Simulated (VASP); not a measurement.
VASP runs on Sc3InN (space group Pm-3m) share one base input (PBE GGA, plane waves, VASP's PBE PAW potentials (set 64)) and change the settings named in each case.

KPOINTS:
```
Automatic mesh
0
G
  6 6 6
```

File POSCAR:
```
Sc3InN
4.464460
  1.0000000000   0.0000000000   0.0000000000
  0.0000000000   1.0000000000   0.0000000000
  0.0000000000   0.0000000000   1.0000000000
Sc In N
3 1 1
Cartesian
  0.5000000000   0.5000000000   0.0000000000
  0.0000000000   0.5000000000   0.5000000000
  0.5000000000   0.0000000000   0.5000000000
  0.0000000000   0.0000000000   0.0000000000
  0.5000000000   0.5000000000   0.5000000000
```

INCAR:
```
ALGO  =  Normal
EDIFF  =  1E-6
ENCUT  =  520
GGA  =  PE
ISIF  =  2
ISMEAR  =  1
LASPH  =  .TRUE.
LCHARG  =  .FALSE.
LMAXMIX  =  4
LREAL  =  .FALSE.
LWAVE  =  .FALSE.
NELM  =  100
PREC  =  Accurate
SIGMA  =  0.1
SYSTEM  =  Sc3InN
```

POTCAR, in this order: Sc_sv In_d N (PBE.64 set). Program: vasp_std.

```json
[
 {"change": "base run", "electronic steps": "15"},
 {"change": "ALGO = Fast", "electronic steps": "32"},
 {"change": "ALGO = All", "electronic steps": "28"},
 {"change": "ALGO = Damped", "electronic steps": "46"},
 {"change": "ALGO = Conjugate", "electronic steps": "28"}
]
```
 Unless said otherwise, spin-orbit coupling is left out, though it shifts the bands of the heavy elements here.

Left out are runs that ran out of time, are held back, or changed the cell or the kind of run, fixed moments of cells without a moment, rows past the twelfth, gaps on odd meshes, pressures of charged cells and columns that move by less than the noise.

The structure comes from a computed database's Sc3InN entry (Pm-3m); how it stands against other phases isn't given here. The cell was not relaxed at this level. The electron count is odd and the run is not spin-polarised, which forces a metal.
